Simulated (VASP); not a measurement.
Output of a VASP run:

**OSZICAR**
```
       N       E                     dE             d eps       ncg     rms          rms(c)
DAV:   1     0.366143193991E+02    0.36614E+02   -0.69860E+03  1936   0.104E+03
DAV:   2    -0.272702346923E+02   -0.63885E+02   -0.60221E+02  2440   0.258E+02
DAV:   3    -0.293801477772E+02   -0.21099E+01   -0.20884E+01  2544   0.365E+01
DAV:   4    -0.293986348722E+02   -0.18487E-01   -0.18470E-01  2352   0.375E+00
DAV:   5    -0.293988930363E+02   -0.25816E-03   -0.25811E-03  2536   0.341E-01    0.551E+01
DAV:   6    -0.271221862973E+02    0.22767E+01   -0.53152E+00  2352   0.149E+01    0.384E+01
DAV:   7    -0.270650469697E+02    0.57139E-01   -0.13912E+00  2448   0.802E+00    0.202E+01
DAV:   8    -0.270540621656E+02    0.10985E-01   -0.46040E-02  2280   0.160E+00    0.490E+00
DAV:   9    -0.270354469035E+02    0.18615E-01   -0.10737E-01  2320   0.221E+00    0.869E-01
DAV:  10    -0.270347192171E+02    0.72769E-03   -0.10087E-02  2248   0.736E-01    0.260E-01
DAV:  11    -0.270346528493E+02    0.66368E-04   -0.23226E-04  2328   0.132E-01    0.212E-01
DAV:  12    -0.270346378340E+02    0.15015E-04   -0.12737E-04  2320   0.771E-02    0.127E-02
DAV:  13    -0.270346370747E+02    0.75933E-06   -0.63601E-06  2304   0.204E-02
   1 F= -.27034637E+02 E0= -.27029881E+02  d E =-.951235E-02  mag=    -0.0000     0.0000    -0.0000
```

**OUTCAR**
```
------------------------ aborting loop because EDIFF is reached ----------------------------------------
  FORCE on cell =-STRESS in cart. coord.  units (eV):
  Direction    XX          YY          ZZ          XY          YZ          ZX
  --------------------------------------------------------------------------------------
  Total       -1.6590212     -1.6590212     -1.5849284      0.0000000      0.0000000     -0.0000000
  in kB      -85.9648911    -85.9648913    -82.1256532      0.0000000      0.0000000     -0.0000000
  external PRESSURE =     -84.6851452 kB  Pullay stress =       0.0000000 kB
  volume of cell :       30.92
      direct lattice vectors                 reciprocal lattice vectors
     3.179670000  0.000000000  0.000000000     0.314498045  0.181575531  0.000000000
    -1.589835000  2.753675000  0.000000000     0.000000000  0.363151062  0.000000000
     0.000000000  0.000000000  3.531398000     0.000000000  0.000000000  0.283173972
 POSITION                                       TOTAL-FORCE (eV/Angst)
 -----------------------------------------------------------------------------------
      0.00000      0.00000      0.00000        -0.000000      0.000000     -0.000000
     -0.00000      1.83578      1.76570         0.000000     -0.000000     -0.000000
      1.58984      0.91789      1.76570        -0.000000      0.000000      0.000000
 -----------------------------------------------------------------------------------
    total drift:                                0.000000     -0.000000      0.000000
  FREE ENERGIE OF THE ION-ELECTRON SYSTEM (eV)
  ---------------------------------------------------
  free  energy   TOTEN  =       -27.0346370747 eV

  energy  without entropy=      -27.0251247205  energy(sigma->0) =      -27.02988090

 total charge

# of ion       s       p       d       tot
------------------------------------------
    1        0.287   6.586   1.782   8.656
    2        0.655   1.237   0.000   1.892
    3        0.655   1.237   0.000   1.892
--------------------------------------------------
tot          1.597   9.060   1.782  12.439

 magnetization (x)

# of ion       s       p       d       tot
------------------------------------------
    1       -0.000  -0.000   0.000   0.000
    2       -0.000   0.000   0.000   0.000
    3       -0.000   0.000   0.000   0.000
--------------------------------------------------
tot         -0.000   0.000   0.000   0.000

 magnetization (y)

# of ion       s       p       d       tot
------------------------------------------
    1        0.000   0.000   0.000   0.000
    2        0.000   0.000   0.000   0.000
    3        0.000   0.000   0.000   0.000
--------------------------------------------------
tot          0.000   0.000   0.000   0.000

 magnetization (z)

# of ion       s       p       d       tot
------------------------------------------
    1       -0.000   0.000   0.000   0.000
    2        0.000   0.000   0.000   0.000
    3        0.000   0.000   0.000   0.000
--------------------------------------------------
tot         -0.000   0.000   0.000   0.000

 Ion:    1  E_soc:     -1.3138820

 Ion:    2  E_soc:     -0.0000566

 Ion:    3  E_soc:     -0.0000566
```
(Selected blocks of OUTCAR.)

### POSCAR
```
HfB2
1
    3.1796700000     0.0000000000     0.0000000000
   -1.5898350000     2.7536750000     0.0000000000
    0.0000000000     0.0000000000     3.5313980000
Hf B
1 2
Direct
  0.0000000000   0.0000000000   0.0000000000
  0.3333330000   0.6666670000   0.5000000000
  0.6666670000   0.3333330000   0.5000000000
```

Task: Write an INCAR and KPOINTS that could have produced this output.

Result: This is not unique; one that fits is the input of the run itself, PBE GGA with spin-orbit coupling, plane waves, VASP's PBE PAW potentials (set 64).

INCAR:
```
# general
SYSTEM        = HfB2
PREC          = Accurate
ENCUT         = 400
LREAL         = .FALSE.
LASPH         = .TRUE.

# electronic loop
EDIFF         = 1E-6
NELM          = 100
ALGO          = Normal
LMAXMIX       = 6

# smearing
ISMEAR        = -1
SIGMA         = 0.1

# functional
GGA           = PE
GGA_COMPAT    = .FALSE.

# spin
MAGMOM        = 0.0 0.0 0.0 0.0 0.0 0.0 0.0 0.0 0.0
LSORBIT       = .TRUE.
LNONCOLLINEAR = .TRUE.

# ions
ISIF          = 2

# output
LWAVE         = .FALSE.
LCHARG        = .FALSE.
LORBIT        = 11
```

### KPOINTS
```
Automatic mesh
0
Gamma
8 8 6
0 0 0
```

POTCAR, in this order: Hf_pv B (PBE.64 set). Program: vasp_ncl.

At this cut-off the stress carries a Pulay error, which pulls relaxed volumes low.

The structure comes from a computed database's HfB2 entry, with the cell scaled; the negative pressure shows that it is stretched. How it stands against other phases isn't given here. The cell was not relaxed at this level. The run is one of a series of settings (GGA_COMPAT = .FALSE., LNONCOLLINEAR = .TRUE., LSORBIT = .TRUE., MAGMOM = 0.0 0.0 0.0 0.0 0.0 0.0 0.0 0.0 0.0, program vasp_ncl against the base run), some of them coarse on purpose.
